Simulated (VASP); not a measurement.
Method: PBEsol GGA with spin-orbit coupling, VASP's PBE PAW potentials (set 64) (plane waves; VASP).

VASP input:

### POSCAR
```
TiPbO3
1.0
  3.8811669972   0.0000000000   0.0000000000
  0.0000000000   3.8811669972   0.0000000000
  0.0000000000   0.0000000000   4.1598469450
Pb Ti O
1 1 3
Cart
  0.0000000000   0.0000000000   0.0015986724
  1.9405834986   1.9405834986   2.2364698391
  1.9405834986   1.9405834986   0.4579850942
  1.9405834986   0.0000000000   2.5647252338
  0.0000000000   1.9405834986   2.5647252338
```

### INCAR
```
# general
SYSTEM     = TiPbO3
PREC       = Accurate
ENCUT      = 520   # plane-wave cut-off (eV)
LREAL      = F   # projection in real space or not
LASPH      = T

# electronic loop
EDIFF      = 1E-6
NELM       = 100   # most electronic steps
ALGO       = Normal   # blocked Davidson
LMAXMIX    = 4

# smearing
ISMEAR     = 0   # Gaussian
SIGMA      = 0.05   # width (eV)

# functional
GGA        = PS
GGA_COMPAT = F

# spin
MAGMOM     = 0 0 0 0 0 0 0 0 0 0 0 0 0 0 0
LSORBIT    = T

# output
LWAVE      = F
LCHARG     = F
```

KPOINTS:
```
Automatic mesh
0
Gamma
5 5 5
```

### KPOINTS_OPT
```
k-points along high-symmetry lines
5
Line-mode
Reciprocal
  0.000000   0.000000   0.000000 ! GAMMA
  0.000000   0.500000   0.000000 ! X

  0.000000   0.500000   0.000000 ! X
  0.500000   0.500000   0.000000 ! M

  0.500000   0.500000   0.000000 ! M
  0.000000   0.000000   0.000000 ! GAMMA

  0.000000   0.000000   0.000000 ! GAMMA
  0.000000   0.000000   0.500000 ! Z

  0.000000   0.000000   0.500000 ! Z
  0.000000   0.500000   0.500000 ! R

  0.000000   0.500000   0.500000 ! R
  0.500000   0.500000   0.500000 ! A

  0.500000   0.500000   0.500000 ! A
  0.000000   0.000000   0.500000 ! Z

  0.000000   0.500000   0.000000 ! X
  0.000000   0.500000   0.500000 ! R

  0.500000   0.500000   0.000000 ! M
  0.500000   0.500000   0.500000 ! A
```

POTCAR, in this order: Pb_d Ti_sv O (PBE.64 set). Program: vasp_ncl.

What VASP printed:

File OSZICAR:
```
       N       E                     dE             d eps       ncg     rms          rms(c)
DAV:   1     0.688858622611E+03    0.68886E+03   -0.21595E+04  3124   0.211E+03
DAV:   2     0.945014259165E+02   -0.59436E+03   -0.57691E+03  3256   0.630E+02
DAV:   3    -0.384144125809E+02   -0.13292E+03   -0.12774E+03  4440   0.274E+02
DAV:   4    -0.489289848744E+02   -0.10515E+02   -0.10471E+02  4632   0.819E+01
DAV:   5    -0.495768422628E+02   -0.64786E+00   -0.64721E+00  5360   0.170E+01    0.244E+01
DAV:   6    -0.403293768656E+02    0.92475E+01   -0.63932E+01  4580   0.756E+01    0.956E+00
DAV:   7    -0.402823984355E+02    0.46978E-01   -0.14124E+01  4512   0.309E+01    0.732E+00
DAV:   8    -0.401472822975E+02    0.13512E+00   -0.10261E+00  4676   0.103E+01    0.354E+00
DAV:   9    -0.401536636071E+02   -0.63813E-02   -0.39543E-01  5040   0.523E+00    0.130E+00
DAV:  10    -0.401450286835E+02    0.86349E-02   -0.11727E-01  4712   0.340E+00    0.532E-01
DAV:  11    -0.401450346838E+02   -0.60002E-05   -0.18529E-02  4768   0.151E+00    0.307E-01
DAV:  12    -0.401436912014E+02    0.13435E-02   -0.91790E-03  4376   0.789E-01    0.736E-02
DAV:  13    -0.401437805672E+02   -0.89366E-04   -0.14549E-03  4000   0.316E-01    0.438E-02
DAV:  14    -0.401437510950E+02    0.29472E-04   -0.12164E-04  4984   0.117E-01    0.259E-02
DAV:  15    -0.401437429434E+02    0.81516E-05   -0.82529E-05  5040   0.118E-01    0.726E-03
DAV:  16    -0.401437434402E+02   -0.49681E-06   -0.15259E-05  4392   0.336E-02    0.596E-03
DAV:  17    -0.401437432843E+02    0.15594E-06   -0.28918E-06  3292   0.240E-02
   1 F= -.40143743E+02 E0= -.40143743E+02  d E =-.151793E-27  mag=    -0.0000     0.0000    -0.0000
       N       E                     dE             ncg
       N       E                     dE             ncg
```

**OUTCAR**
```
------------------------ aborting loop because EDIFF is reached ----------------------------------------
  FORCE on cell =-STRESS in cart. coord.  units (eV):
  Direction    XX          YY          ZZ          XY          YZ          ZX
  --------------------------------------------------------------------------------------
  Total       -0.0125203     -0.0125203      0.0220748      0.0000000      0.0000000      0.0000000
  in kB       -0.3201283     -0.3201283      0.5644232      0.0000000      0.0000000      0.0000000
  external PRESSURE =      -0.0252778 kB  Pullay stress =       0.0000000 kB
  volume of cell :       62.66
      direct lattice vectors                 reciprocal lattice vectors
     3.881166997  0.000000000  0.000000000     0.257654463  0.000000000  0.000000000
     0.000000000  3.881166997  0.000000000     0.000000000  0.257654463  0.000000000
     0.000000000  0.000000000  4.159846945     0.000000000  0.000000000  0.240393460
 POSITION                                       TOTAL-FORCE (eV/Angst)
 -----------------------------------------------------------------------------------
      0.00000      0.00000      0.00160         0.000000     -0.000000     -0.040715
      1.94058      1.94058      2.23647        -0.000000      0.000000     -0.010640
      1.94058      1.94058      0.45799        -0.000000     -0.000000     -0.005469
      1.94058      0.00000      2.56473        -0.000000     -0.000000      0.028412
      0.00000      1.94058      2.56473        -0.000000     -0.000000      0.028412
 -----------------------------------------------------------------------------------
    total drift:                                0.000000      0.000000      0.000897
  FREE ENERGIE OF THE ION-ELECTRON SYSTEM (eV)
  ---------------------------------------------------
  free  energy   TOTEN  =       -40.1437432843 eV

  energy  without entropy=      -40.1437432843  energy(sigma->0) =      -40.14374328

 Ion:    1  E_soc:     -0.6496720

 Ion:    2  E_soc:     -0.0100804

 Ion:    3  E_soc:     -0.0003430

 Ion:    4  E_soc:     -0.0004006

 Ion:    5  E_soc:     -0.0004006
```
(Selected blocks of OUTCAR.)

The structure comes from a measured TiPbO3 entry (P4mm) of the Crystallography Open Database, whose conditions weren't checked. It was relaxed first.
